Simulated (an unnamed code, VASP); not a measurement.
# Te2Pt in two plane-wave programs, part 3 of 3

Wanted: the spread between two codes on one cell, functional and k mesh. The cell is taken from a series of runs on this material, whose earlier steps may have relaxed, scaled, displaced or heated it; both programs get it as it stands.

VASP 6.6.1 and the unnamed code.

So far: Starting point; the unnamed code: zone-centre phonons, LDA, pair 1; VASP: zone-centre phonons, LDA, pair 1; Differences.

## 5. VASP: zone-centre phonons, LDA, pair 2

Level of this step: LDA; plane waves and PAW (Pt, Te) (VASP).

Second derivatives magnify differences that forces hide, and they need a tight electronic threshold.

File INCAR:

```
SYSTEM = Te2Pt
PREC = Accurate
ENCUT = 500
EDIFF = 1E-08
NELM = 120
ISMEAR = 0
SIGMA = 0.01
LREAL = .FALSE.
ALGO = Normal
GGA = PW92
NBANDS = 17
LASPH = .TRUE.
LORBIT = 11
LWAVE = .FALSE.
LCHARG = .FALSE.
ISIF = 2
IBRION = 8
GGA_COMPAT = .FALSE.
EFERMI = MIDGAP
NELMDL = -8
KPAR = 2
```

File POSCAR:

```
Te2Pt
1.0
    3.9374991884      0.0000000000      0.0000000000
   -1.9687495942      3.4440740678      0.0000000000
    0.0000000000      0.0000000000     30.4240000000
Pt Te
1 2
Direct
    0.0000000000      0.0000000000      0.3286878780
    0.3323039883      0.6646079766      0.3734952338
    0.6676960117      0.3353920234      0.2838805222
```

File KPOINTS:

```
Automatic mesh
0
Gamma
9 9 1
0 0 0
```

PAW data sets: Pt and Te (LDA family, release 64).

On the command line:

```sh
mpirun -np 2 vasp_std
```

Numbers of over 12 decimals in the logs are rounded to 6 here.

Output:

```text
[banner, memory and clock lines left out]
running    2 mpi-ranks, on    1 nodes
[...]
[... a notice as in an earlier step ...]

 LDA part: xc-table for (Slater(with rela. corr.)+PW92), standard interpolation
 POSCAR, INCAR and KPOINTS ok, starting setup
[...]
entering main loop
       N       E                     dE             d eps       ncg     rms          rms(c)
DAV:   1     0.161086889360E+03    0.16109E+03   -0.62956E+03   850   0.855E+02
DAV:   2     0.204464135288E+01   -0.15904E+03   -0.15088E+03  1410   0.145E+02
DAV:   3    -0.162107758558E+02   -0.18255E+02   -0.18136E+02  1087   0.622E+01
DAV:   4    -0.165331426424E+02   -0.32237E+00   -0.32201E+00  1271   0.100E+01
[...]
DAV:  30    -0.159546597732E+02   -0.25633E-07    0.30593E-10   828   0.216E-05    0.420E-05
DAV:  31    -0.159546597890E+02   -0.15823E-07    0.29921E-10   819   0.320E-05    0.192E-05
DAV:  32    -0.159546597924E+02   -0.34092E-08    0.34207E-10   799   0.163E-05
   1 F= -.15954660E+02 E0= -.15954660E+02  d E =0.000000E+00
[...]
RMM:   9    -0.426733920194E-01    0.85662E-07    0.32026E-09  1550   0.141E-04    0.480E-05
RMM:  10    -0.426733729311E-01    0.19088E-07    0.18507E-08  1545   0.594E-05    0.126E-05
RMM:  11    -0.426733811121E-01   -0.81810E-08   -0.20793E-09  1562   0.219E-05    0.500E-06
 first order change of Fermi-energy  -0.54969E+00
 force on displaced ion       2 direction 2 :   0.000  -7.560   0.044
 Linear response progress:
  Degree of freedom:   6/  6
       N       E                     dE             d eps       ncg     rms          rms(c)
RMM:   1    -0.772417293449E-01   -0.77242E-01    0.30278E-02  2001   0.107E+00
RMM:   2    -0.762427336905E-01    0.99900E-03   -0.17841E-03  1395   0.232E-01    0.156E-01
RMM:   3    -0.760744864633E-01    0.16825E-03   -0.15466E-04  1453   0.650E-02    0.106E-01
RMM:   4    -0.759356150951E-01    0.13887E-03   -0.10246E-04  1534   0.461E-02    0.183E-02
[...]
RMM:  16    -0.759589615970E-01   -0.26882E-07   -0.12186E-07  1626   0.375E-05    0.348E-05
RMM:  17    -0.759590017915E-01   -0.40194E-07   -0.20607E-08  1650   0.364E-05    0.107E-05
RMM:  18    -0.759590088486E-01   -0.70571E-08   -0.11004E-08  1585   0.176E-05    0.794E-06
 first order change of Fermi-energy   0.31056E+00
 force on displaced ion       2 direction 3 :  -0.000   0.044  -9.423
 Linear response finished
```

OUTCAR, selected parts (step 5):

```text
  Total       -0.0948954     -0.5204489      0.0574882      0.0000000     -0.0005329      0.0000000
  in kB       -0.3685074     -2.0210610      0.2232440      0.0000000     -0.0020695      0.0000000
  external PRESSURE =      -0.7221081 kB  Pullay stress =       0.0000000 kB

 POSITION                                       TOTAL-FORCE (eV/Angst)
 -----------------------------------------------------------------------------------
      0.00000      0.00000     10.00000         0.000000      0.000000      0.000000
     -0.00000      2.28896     11.36322         0.000000     -0.000348      0.026762
      1.96875      1.15511      8.63678         0.000000      0.000348     -0.026762
 -----------------------------------------------------------------------------------
    total drift:                               -0.000000     -0.000000      0.000002

[... 1 part as in an earlier step ...]

[... 1 further part left out ...]
```

## 6. The unnamed code: zone-centre phonons, LDA, pair 2

The same cell, functional (in two slightly different forms) and mesh now go to the unnamed code, which takes its cutoff from its data sets.

The cell is taken from a series of runs on this material, whose earlier steps may have relaxed, scaled, displaced or heated it; both programs get it as it stands.

File input.yaml:

```yaml
crystal:
  lattice:
    - [3.9374991884, 0.0, 0.0]
    - [-1.9687495942, 3.4440740678, 0.0]
    - [0.0, 0.0, 30.424]
  atoms:
    - { symbol: Pt, position: [0.0, 0.0, 0.328687878] }
    - { symbol: Te, position: [0.3323039883, 0.6646079766, 0.3734952338] }
    - { symbol: Te, position: [0.6676960117, 0.3353920234, 0.2838805222] }
  periodic: [true, true, false]
kpoints:
  mp_grid: { grid: [9, 9, 1] }
hamiltonian:
  xc: lda
  pseudopotentials: { kind: paw, paw: { folder: soft_1 }, xc_functional: pbe }
scf:
  occupations: { method: fixed }
output:
  eigenvalues: true
phonons:
  method: dfpt
```

On the command line:

```sh
dft run input.yaml --threads 4 --pin off --max-ram 16384MiB --backend cpu --events-out ev --progress --plain --runs-dir out
```

Output:

```text
[...]
Crystal: 3 atoms, lattice volume = 412.581 Å³
Basis set: ecut = 420 eV, 8169 PW (Γ), exchange–correlation on 54×54×432 points (8 copies of the dense FFT grid, shifted against one another)
Bands: 30, of which v1, the nominal top of the filled ones, is band 25 counted from 1 (24 counted from 0)
Symmetry: 4 space group operations
[...]
k-point 24: bands = [... 21 lower, -8.0051, -7.1595, -6.8897, -5.6979, -4.2177, -3.2739, -0.3609, 0.2332, ... 1 higher]
  ° read free of the cell's end (the report's vacuum.weakly_bound_levels)
[...]
ASR residual: 2.288e-4 → 0.000e0 eV/Å²; symmetrization residual: 2.002e-5 eV/Å²
[...]
ASR residual per site (eV/Å²): 2.29e-4 6.88e-5 6.83e-5
  Γ frequencies (cm⁻¹): 0.00 0.00 0.00 133.16 134.20 158.65 182.09 183.78 184.79
[...]
[key lines of the parts left out:]
SCF converged after 10 iterations
Free energy (F): -25901.662693 eV
Fermi energy:    -4.917673 eV
```

The job ended after 1.8 min (4 threads of Arm Neoverse V2, shared host; peak memory 1.4 GiB).

## 7. Side by side

What differs besides the data sets and the points named for the pairs above, as far as they apply: the data sets hold 50 valence electrons in the unnamed code (on its PAW soft_1 files) and 22 in VASP. Total energies have different zeros and are not compared.

Both answers:

| quantity | unnamed code | VASP | difference |
| --- | --- | --- | --- |
| optical mode 1 (cm⁻¹) | 133.2 | 133.4 | -0.16 % |
| optical mode 2 (cm⁻¹) | 134.2 | 134.4 | -0.17 % |
| optical mode 3 (cm⁻¹) | 158.7 | 159.2 | -0.37 % |
| optical mode 4 (cm⁻¹) | 182.1 | 182.2 | -0.08 % |
| optical mode 5 (cm⁻¹) | 183.8 | 183.9 | -0.04 % |
| optical mode 6 (cm⁻¹) | 184.8 | 185.1 | -0.16 % |

Modes are paired by rising frequency, not by their patterns, so a pair may set unlike modes beside each other; they are those without the splitting of longitudinal modes. Where the cell holds vacuum, a pressure given here is an average over it and none of the material.

## 8. Summary of results

```yaml
r_m_s_difference_of_the_optical_zone_centre_modes_each_program_s_sorted_by_frequency_zone_centre_phonons_lda_pair_1: 0.30 cm⁻¹
r_m_s_difference_of_the_optical_zone_centre_modes_each_program_s_sorted_by_frequency_zone_centre_phonons_lda_pair_2: 0.31 cm⁻¹
```

In words: The r.m.s. difference of the optical zone-centre modes, each program's sorted by frequency is 0.30 cm⁻¹ (zone-centre phonons, LDA, pair 1). The data sets hold unlike numbers of valence electrons (50 in the unnamed code and 22 in VASP), so part of the differences may come from the potentials. Such differences can come from data sets, numerical settings and the points named under the comparisons, not from the functional's error against experiment.

[Lines on the potential files, build, host, timing and source positions are cut from VASP's logs without a mark.]

[Logs are printed without paths, hosts, clocks, repeated set-up lines and the standing remarks that a program may print on its own settings, such as how far it seeks lower states.]

[Hosts, paths, dates, database ids (printed as entryN), source tags and the programs' standing remarks are cut or masked in the printed files.]

[VASP runs that did not converge can be left out without a line of their own.]
